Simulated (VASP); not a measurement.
These are LDA (Ceperley-Alder, Perdew-Zunger), VASP's LDA PAW potentials (set 64) (plane waves; VASP 6.6.1) values and carry that method's errors.

VASP input:

**INCAR**
```
SYSTEM=C
PREC=Accurate; ENCUT=400; LREAL=.False.
LASPH=.True.
EDIFF=1E-6; NELM=100; ALGO=Normal
ISMEAR=-1; SIGMA=0.1
ISIF=2
LWAVE=.False.; LCHARG=.False.
```

**POSCAR**
```
C
15.606140
  0.1580973899   0.0000000000   0.0000000000
 -0.0790486949   0.1369163675   0.0000000000
  0.0000000000   0.0000000000   0.5000000000
C
4
direct
  0.0000000000   0.0000000000   0.2500000000
  0.0000000000   0.0000000000   0.7500000000
  0.3333330000   0.6666670000   0.2500000000
  0.6666670000   0.3333330000   0.7500000000
```

### KPOINTS
```
Automatic mesh
0
Gamma
20 20 6
0.5 0.5 0.5
```

POTCAR, in this order: C (LDA.64 set). Program: vasp_std.

The run wrote:

### OUTCAR
```
 ion  position               nearest neighbor table
   1  0.000  0.000  0.250-   3 1.42   3 1.42   3 1.42
   2  0.000  0.000  0.750-   4 1.42   4 1.42   4 1.42
   3  0.333  0.667  0.250-   1 1.42   1 1.42   1 1.42
   4  0.667  0.333  0.750-   2 1.42   2 1.42   2 1.42
  LATTYP: Found a hexagonal cell.
 ALAT       =     2.4672900000
 C/A-ratio  =     3.1626075573
 Subroutine PRICEL returns:
 Original cell was already a primitive cell.
 Subroutine GETGRP returns: Found 24 space group operations
The static configuration has the point symmetry D_3d.
 The point group associated with its full space group is D_6h.
The dynamic configuration has the point symmetry D_3d.
 Subroutine INISYM returns: Found 24 space group operations
 Subroutine IBZKPT returns following result:
 Found    330 irreducible k-points:

 Following reciprocal coordinates:
            Coordinates               Weight
  0.025000  0.025000  0.083333     12.000000
  0.075000  0.025000  0.083333     24.000000
  0.125000  0.025000  0.083333     24.000000
  0.175000  0.025000  0.083333     24.000000
  0.225000  0.025000  0.083333     24.000000
...
```

**OSZICAR**
```
       N       E                     dE             d eps       ncg     rms          rms(c)
DAV:   1     0.400456796230E+02    0.40046E+02   -0.70580E+03  7988   0.980E+02
DAV:   2    -0.393084531728E+02   -0.79354E+02   -0.72238E+02 10988   0.214E+02
DAV:   3    -0.431243775666E+02   -0.38159E+01   -0.37849E+01  9896   0.481E+01
DAV:   4    -0.431793956998E+02   -0.55018E-01   -0.54930E-01  9980   0.664E+00
DAV:   5    -0.431807821244E+02   -0.13864E-02   -0.13857E-02  9968   0.102E+00    0.918E+00
DAV:   6    -0.411037120545E+02    0.20771E+01   -0.20822E+00  9432   0.983E+00    0.527E+00
DAV:   7    -0.404265038310E+02    0.67721E+00   -0.23273E+00  9432   0.104E+01    0.138E+00
DAV:   8    -0.404292034577E+02   -0.26996E-02   -0.84269E-02  9088   0.202E+00    0.178E-01
DAV:   9    -0.404284840659E+02    0.71939E-03   -0.23657E-03  9956   0.381E-01    0.885E-02
DAV:  10    -0.404284812025E+02    0.28634E-05   -0.40548E-04  9876   0.139E-01    0.509E-02
DAV:  11    -0.404284791278E+02    0.20747E-05   -0.93197E-06 10564   0.250E-02    0.800E-03
DAV:  12    -0.404284793720E+02   -0.24420E-06   -0.92131E-07  7188   0.710E-03
   1 F= -.40428479E+02 E0= -.40427780E+02  d E =-.139862E-02
```

### OUTCAR
```
------------------------ aborting loop because EDIFF is reached ----------------------------------------
  FORCE on cell =-STRESS in cart. coord.  units (eV):
  Direction    XX          YY          ZZ          XY          YZ          ZX
  --------------------------------------------------------------------------------------
  Total       -2.6116260     -2.6116264     -0.8567287      0.0000000      0.0000000      0.0000000
  in kB     -101.7149968   -101.7150141    -33.3670122      0.0000000      0.0000000      0.0000000
  external PRESSURE =     -78.9323410 kB  Pullay stress =       0.0000000 kB
  volume of cell :       41.14
      direct lattice vectors                 reciprocal lattice vectors
     2.467290000  0.000000000  0.000000000     0.405302984  0.234001767  0.000000000
    -1.233645000  2.136736000  0.000000000     0.000000000  0.468003534  0.000000000
     0.000000000  0.000000000  7.803070000     0.000000000  0.000000000  0.128154688
 POSITION                                       TOTAL-FORCE (eV/Angst)
 -----------------------------------------------------------------------------------
      0.00000      0.00000      1.95077        -0.000000      0.000000      0.000000
      0.00000      0.00000      5.85230         0.000000     -0.000000      0.000000
     -0.00000      1.42449      1.95077        -0.000000     -0.000000     -0.000000
      1.23365      0.71224      5.85230         0.000000      0.000000      0.000000
 -----------------------------------------------------------------------------------
    total drift:                                0.000000     -0.000000      0.000000
  FREE ENERGIE OF THE ION-ELECTRON SYSTEM (eV)
  ---------------------------------------------------
  free  energy   TOTEN  =       -40.4284793720 eV

  energy  without entropy=      -40.4270807547  energy(sigma->0) =      -40.42778006
```
(Selected blocks of OUTCAR.)

### OUTCAR
```
 val. band max:        3.1725615551   @ k =   0.3250   0.3250   0.0833

 cond. band min:       3.4221100567   @ k =   0.3250   0.3250   0.0833


 Fermi energy:         3.2935731679

 k-point     1 :       0.0250    0.0250    0.0833
  band No.  band energies     occupation
      1     -15.9970      2.00000
      2     -15.9089      2.00000
      3      -4.7150      2.00000
      4      -3.8425      2.00000
      5       0.0736      2.00000
      6       0.0789      2.00000
      7       0.1529      2.00000
      8       0.1579      2.00000
      9       6.3562      0.00000
     10      10.3622      0.00000
     11      11.5930      0.00000
     12      11.6050      0.00000

 k-point     2 :       0.0750    0.0250    0.0833
  band No.  band energies     occupation
      1     -15.8499      2.00000
      2     -15.7628      2.00000
      3      -4.5350      2.00000
      4      -3.6692      2.00000
      5      -0.4774      2.00000
      6      -0.4699      2.00000
      7      -0.1499      2.00000
      8      -0.1431      2.00000
      9       6.5450      0.00000
     10      10.5314      0.00000
     11      11.6432      0.00000
     12      11.6740      0.00000

 k-point     3 :       0.1250    0.0250    0.0833
  band No.  band energies     occupation
      1     -15.5859      2.00000
      2     -15.5005      2.00000
      3      -4.2139      2.00000
      4      -3.3595      2.00000
      5      -1.3712      2.00000
      6      -1.3597      2.00000
      7      -0.6116      2.00000
      8      -0.6022      2.00000
      9       6.8854      0.00000
     10      10.8254      0.00000
     11      11.6489      0.00000
     12      11.7017      0.00000

 k-point     4 :       0.1750    0.0250    0.0833
  band No.  band energies     occupation
      1     -15.2060      2.00000
      2     -15.1231      2.00000
      3      -3.7543      2.00000
      4      -2.9172      2.00000
      5      -2.4922      2.00000
      6      -2.4769      2.00000
...
```

At this cut-off the stress carries a Pulay error, which pulls relaxed volumes low.

This is AB-stacked graphite, a semimetal whose bands meet near the K–H line. The half-shifted k-mesh misses that line, so the gap between the printed band edges is an artefact of the mesh. The structure comes from a computed database's C entry, with the layers further apart than in real graphite; how it stands against other phases isn't given here. The cell was not relaxed at this level.
